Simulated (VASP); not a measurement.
Level of theory: r2SCAN meta-GGA with spin-orbit coupling, VASP's PBE PAW potentials (set 64) (plane waves; VASP 6.6.1).

VASP input:

### INCAR
```
# general
SYSTEM     = Au
PREC       = Accurate
ENCUT      = 400
LREAL      = F
LASPH      = T

# electronic loop
EDIFF      = 1E-6
NELM       = 100
ALGO       = Normal   # blocked Davidson
LMAXMIX    = 6   # l cut-off of mixed one-centre charges
LMIXTAU    = T

# smearing
ISMEAR     = 0   # Gaussian
SIGMA      = 0.05

# functional
METAGGA    = R2SCAN
GGA_COMPAT = F

# spin
MAGMOM     = 3*0
LSORBIT    = T

# output
LWAVE      = F
LCHARG     = F
```

POSCAR:
```
Au
1
    0.0000000000     2.0626837841     2.0626837841
    2.0626837841     0.0000000000     2.0626837841
    2.0626837841     2.0626837841     0.0000000000
Au
1
Direct
  0.0000000000   0.0000000000   0.0000000000
```

KPOINTS_OPT:
```
k-points along high-symmetry lines
8
Line-mode
Reciprocal
  0.000000   0.000000   0.000000 ! GAMMA
  0.500000   0.000000   0.500000 ! X

  0.500000   0.000000   0.500000 ! X
  0.625000   0.250000   0.625000 ! U

  0.375000   0.375000   0.750000 ! K
  0.000000   0.000000   0.000000 ! GAMMA

  0.000000   0.000000   0.000000 ! GAMMA
  0.500000   0.500000   0.500000 ! L

  0.500000   0.500000   0.500000 ! L
  0.500000   0.250000   0.750000 ! W

  0.500000   0.250000   0.750000 ! W
  0.500000   0.000000   0.500000 ! X
```

File KPOINTS:
```
Automatic mesh
0
Gamma
14 14 14
0 0 0
```

POTCAR, in this order: Au (PBE.64 set). Program: vasp_ncl.

Output

File OSZICAR:
```
       N       E                     dE             d eps       ncg     rms          rms(c)
DAV:   1     0.614467350854E+00    0.61447E+00   -0.50434E+03  3968   0.964E+02
DAV:   2    -0.540259965815E+02   -0.54640E+02   -0.51715E+02  4042   0.231E+02
DAV:   3    -0.548896699607E+02   -0.86367E+00   -0.85958E+00  4456   0.289E+01
DAV:   4    -0.548943889107E+02   -0.47190E-02   -0.47186E-02  4158   0.225E+00
DAV:   5    -0.548944468991E+02   -0.57988E-04   -0.57988E-04  4128   0.257E-01    0.103E+01
DAV:   6    -0.505436198273E+02    0.43508E+01   -0.28265E+00  3836   0.228E+01    0.719E+00
DAV:   7    -0.508095919979E+02   -0.26597E+00   -0.15130E-01  3760   0.532E+00    0.447E+00
DAV:   8    -0.508476374620E+02   -0.38045E-01   -0.37418E-02  3818   0.241E+00    0.920E-01
DAV:   9    -0.508645218594E+02   -0.16884E-01   -0.59918E-03  3902   0.847E-01    0.147E-01
DAV:  10    -0.508656098941E+02   -0.10880E-02   -0.51237E-04  3976   0.270E-01    0.591E-02
DAV:  11    -0.508656505763E+02   -0.40682E-04   -0.25923E-04  3994   0.183E-01    0.108E-02
DAV:  12    -0.508657793424E+02   -0.12877E-03   -0.48334E-05  3864   0.882E-02    0.233E-02
DAV:  13    -0.508657795239E+02   -0.18142E-06   -0.15833E-05  4058   0.529E-02    0.250E-03
DAV:  14    -0.508657813153E+02   -0.17914E-05   -0.13020E-06  3926   0.136E-02    0.150E-03
DAV:  15    -0.508657814177E+02   -0.10238E-06   -0.12433E-07  1968   0.421E-03
   1 F= -.50865781E+02 E0= -.50865744E+02  d E =-.740796E-04  mag=    -0.0000    -0.0000    -0.0000
       N       E                     dE             ncg
```

File OUTCAR:
```
------------------------ aborting loop because EDIFF is reached ----------------------------------------
  FORCE on cell =-STRESS in cart. coord.  units (eV):
  Direction    XX          YY          ZZ          XY          YZ          ZX
  --------------------------------------------------------------------------------------
  Total       -0.1267500     -0.1267500     -0.1267500      0.0000000     -0.0000000     -0.0000000
  in kB      -11.5699303    -11.5699303    -11.5699303      0.0000000     -0.0000000     -0.0000000
  external PRESSURE =     -11.5699303 kB  Pullay stress =       0.0000000 kB
  volume of cell :       17.55
      direct lattice vectors                 reciprocal lattice vectors
     0.000000000  2.062683784  2.062683784    -0.242402643  0.242402643  0.242402643
     2.062683784  0.000000000  2.062683784     0.242402643 -0.242402643  0.242402643
     2.062683784  2.062683784  0.000000000     0.242402643  0.242402643 -0.242402643
 POSITION                                       TOTAL-FORCE (eV/Angst)
 -----------------------------------------------------------------------------------
      0.00000      0.00000      0.00000        -0.000000     -0.000000     -0.000000
 -----------------------------------------------------------------------------------
    total drift:                                0.000000      0.000000      0.000000
  FREE ENERGIE OF THE ION-ELECTRON SYSTEM (eV)
  ---------------------------------------------------
  free  energy   TOTEN  =       -50.8657814177 eV

  energy  without entropy=      -50.8657073380  energy(sigma->0) =      -50.86574438

 Ion:    1  E_soc:     -0.5487663
```
(Selected blocks of OUTCAR.)

**OUTCAR**
```
 val. band max:        8.7286152908   @ k =   0.5000   0.2857   0.1429

 cond. band min:       8.8940474531   @ k =   0.5000   0.3571   0.1429


 Fermi energy:         8.7994325435

 k-point     1 :       0.0000    0.0000    0.0000
  band No.  band energies     occupation
      1      -0.9446      1.00000
      2      -0.9446      1.00000
      3       3.4061      1.00000
      4       3.4061      1.00000
      5       3.4061      1.00000
      6       3.4061      1.00000
      7       4.6064      1.00000
      8       4.6064      1.00000
      9       5.7564      1.00000
     10       5.7564      1.00000
     11       5.7564      1.00000
     12       5.7564      1.00000
     13      24.1948      0.00000
     14      24.1948      0.00000
     15      27.2533      0.00000
     16      27.2533      0.00000
     17      28.3970      0.00000
     18      28.3970      0.00000

 k-point     2 :       0.0714    0.0000    0.0000
  band No.  band energies     occupation
      1      -0.7660      1.00000
      2      -0.7660      1.00000
      3       3.4088      1.00000
      4       3.4088      1.00000
      5       3.4325      1.00000
      6       3.4325      1.00000
      7       4.6336      1.00000
      8       4.6336      1.00000
      9       5.7030      1.00000
     10       5.7030      1.00000
     11       5.7683      1.00000
     12       5.7683      1.00000
     13      24.3829      0.00000
     14      24.3829      0.00000
     15      26.6505      0.00000
     16      26.6505      0.00000
     17      28.0513      0.00000
     18      28.0513      0.00000

 k-point     3 :       0.1429    0.0000    0.0000
  band No.  band energies     occupation
      1      -0.2569      1.00000
      2      -0.2569      1.00000
      3       3.4088      1.00000
      4       3.4088      1.00000
      5       3.4859      1.00000
      6       3.4859      1.00000
      7       4.7431      1.00000
      8       4.7431      1.00000
      9       5.5745      1.00000
...
```

The compound is Au in the fcc structure. It was relaxed first, and the cell is held fixed in this run. Au is a metal: the "val. band max" and "cond. band min" lines are only the levels nearest the Fermi energy on the 14×14×14 mesh, and their separation is not a band gap.
